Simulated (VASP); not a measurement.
A convergence study with VASP on BeTe (zinc blende): one setting is varied, all else stays as given below, so the limit is that of these other settings.

```xyz
2
Lattice="0.0000 2.8150 2.8150 2.8150 0.0000 2.8150 2.8150 2.8150 0.0000" Properties=species:S:1:pos:R:3 pbc="T T T"
Be     0.0000     0.0000     0.0000
Te     1.4075     1.4075     1.4075
```

Calculation: PBE GGA, VASP's PBE PAW potentials (set 64) (plane waves; VASP). The tightest run used: 550 eV cut-off, 17×17×17 Γ-centred mesh, tetrahedra with Blöchl corrections, potentials Be Te.

Gaps are read on the run's mesh, which can miss a band edge.

```tsv
setting	E (eV/atom)	pressure (GPa)	gap on the mesh (eV)	irreducible k-points
3×3×3 mesh	-3.6472	2.85	2.230	4
4×4×4 mesh	-3.7712	1.65	1.961	8
5×5×5 mesh	-3.8000	1.33	2.073	10
```

Problem. These are the cheaper rows. Estimate the results at 17×17×17 mesh, and how far the last row shown lies from them.

Solution. 
```
quantity              tightest run  last row shown is off by
--------------------  ------------  ------------------------
E (eV/atom)                -3.8109                    0.0109
pressure (GPa)                1.20                      0.14
gap on the mesh (eV)         1.980                     0.093
```

Left out are rungs that failed or repeat a setting and relaxations that didn't move; long series are thinned to 24 rows.

The compound is BeTe in the zinc blende structure. The cell was not relaxed at this level.
